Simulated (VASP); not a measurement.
OSZICAR of a VASP run on TiSe₂ (1T layered):

### OSZICAR
```
       N       E                     dE             d eps       ncg     rms          rms(c)
DAV:   1     0.197826691715E+03    0.19783E+03   -0.11563E+04  1376   0.143E+03
DAV:   2    -0.107327586479E+01   -0.19890E+03   -0.19714E+03  1512   0.354E+02
DAV:   3    -0.207850288820E+02   -0.19712E+02   -0.19265E+02  2160   0.103E+02
DAV:   4    -0.213709664734E+02   -0.58594E+00   -0.58574E+00  1712   0.181E+01
DAV:   5    -0.213981653319E+02   -0.27199E-01   -0.27197E-01  2144   0.310E+00    0.124E+01
DAV:   6    -0.200359526900E+02    0.13622E+01   -0.48637E+01  1920   0.493E+01    0.123E+01
DAV:   7    -0.186087622181E+02    0.14272E+01   -0.33023E+01  1912   0.374E+01    0.513E+00
DAV:   8    -0.182963639179E+02    0.31240E+00   -0.46699E+00  1720   0.157E+01    0.206E+00
DAV:   9    -0.182505880319E+02    0.45776E-01   -0.31400E-01  1672   0.430E+00    0.694E-01
DAV:  10    -0.182485607184E+02    0.20273E-02   -0.58899E-02  1888   0.172E+00    0.220E-01
DAV:  11    -0.182492094079E+02   -0.64869E-03   -0.15420E-02  1872   0.844E-01    0.185E-01
DAV:  12    -0.182486367016E+02    0.57271E-03   -0.29041E-03  1808   0.373E-01    0.506E-02
DAV:  13    -0.182486289708E+02    0.77308E-05   -0.15631E-04  1888   0.726E-02    0.229E-02
DAV:  14    -0.182486269148E+02    0.20561E-05   -0.89430E-05  1984   0.529E-02    0.640E-03
DAV:  15    -0.182486294649E+02   -0.25502E-05   -0.42658E-06  1416   0.156E-02    0.313E-03
DAV:  16    -0.182486294436E+02    0.21343E-07   -0.12333E-07   784   0.243E-03
   1 F= -.18248629E+02 E0= -.18248623E+02  d E =-.182486E+02
       N       E                     dE             d eps       ncg     rms          rms(c)
DAV:   1    -0.182515691816E+02   -0.29397E-02   -0.80029E-02  1656   0.360E+00    0.455E-01
DAV:   2    -0.182502445868E+02    0.13246E-02   -0.30663E-02  1696   0.165E+00    0.220E-01
DAV:   3    -0.182490651066E+02    0.11795E-02   -0.15691E-02  1864   0.783E-01    0.138E-01
DAV:   4    -0.182487915848E+02    0.27352E-03   -0.23680E-03  1848   0.428E-01    0.406E-02
DAV:   5    -0.182488206628E+02   -0.29078E-04   -0.15205E-04  1728   0.968E-02    0.240E-02
DAV:   6    -0.182488360119E+02   -0.15349E-04   -0.52398E-05  2272   0.367E-02    0.132E-02
DAV:   7    -0.182488379207E+02   -0.19088E-05   -0.75344E-06  1432   0.231E-02    0.440E-03
DAV:   8    -0.182488379735E+02   -0.52846E-07   -0.13168E-06  1008   0.977E-03
   2 F= -.18248838E+02 E0= -.18248802E+02  d E =-.208530E-03
       N       E                     dE             d eps       ncg     rms          rms(c)
DAV:   1    -0.182488766267E+02   -0.38706E-04   -0.10085E-03  1704   0.402E-01    0.510E-02
DAV:   2    -0.182488597784E+02    0.16848E-04   -0.38084E-04  1720   0.183E-01    0.246E-02
DAV:   3    -0.182488449706E+02    0.14808E-04   -0.19917E-04  1872   0.882E-02    0.156E-02
DAV:   4    -0.182488415946E+02    0.33760E-05   -0.29998E-05  1856   0.481E-02    0.447E-03
DAV:   5    -0.182488422146E+02   -0.62005E-06   -0.18251E-06  1320   0.107E-02
   3 F= -.18248842E+02 E0= -.18248809E+02  d E =-.212771E-03
       N       E                     dE             d eps       ncg     rms          rms(c)
DAV:   1    -0.182488509424E+02   -0.93478E-05   -0.27439E-04  1544   0.215E-01    0.255E-02
DAV:   2    -0.182488463507E+02    0.45917E-05   -0.97138E-05  1664   0.957E-02    0.123E-02
DAV:   3    -0.182488425442E+02    0.38065E-05   -0.48341E-05  1840   0.430E-02    0.771E-03
DAV:   4    -0.182488418183E+02    0.72586E-06   -0.82221E-06  1568   0.253E-02
   4 F= -.18248842E+02 E0= -.18248811E+02  d E =-.212375E-03
       N       E                     dE             d eps       ncg     rms          rms(c)
DAV:   1    -0.182492921457E+02   -0.44960E-03   -0.13585E-02  1400   0.140E+00    0.133E-01
DAV:   2    -0.182492269047E+02    0.65241E-04   -0.64430E-03  1824   0.591E-01    0.122E-01
DAV:   3    -0.182489578905E+02    0.26901E-03   -0.27203E-03  1816   0.345E-01    0.463E-02
DAV:   4    -0.182489128883E+02    0.45002E-04   -0.22944E-04  1816   0.119E-01    0.101E-02
DAV:   5    -0.182489143128E+02   -0.14245E-05   -0.11025E-05  1512   0.277E-02    0.809E-03
DAV:   6    -0.182489147837E+02   -0.47089E-06   -0.11232E-06  1032   0.858E-03
   5 F= -.18248915E+02 E0= -.18248869E+02  d E =-.729654E-04
```

Q: Which electronic solver shows in the log?

A: It is blocked Davidson (ALGO = Normal, or the opening steps of other solvers). The INCAR had ALGO = Normal.

Q: Can the final energy be trusted as converged?

A: The calculation finished and met its thresholds. It stopped with EDIFF = 1E-6, NELM = 100, NSW = 60 and EDIFFG = -0.02 after 5 ionic steps (PW91 GGA, plane waves, VASP's PBE PAW potentials (set 64)). Without a dispersion term in the relaxation, distances and binding between the weakly bound layers, chains or molecules are unreliable, and so is what depends on them.

The compound is TiSe2 in the 1T layered structure. This run relaxes it. Symmetry was kept, so distortions that lower it aren't found. The start is the result of an earlier pass.
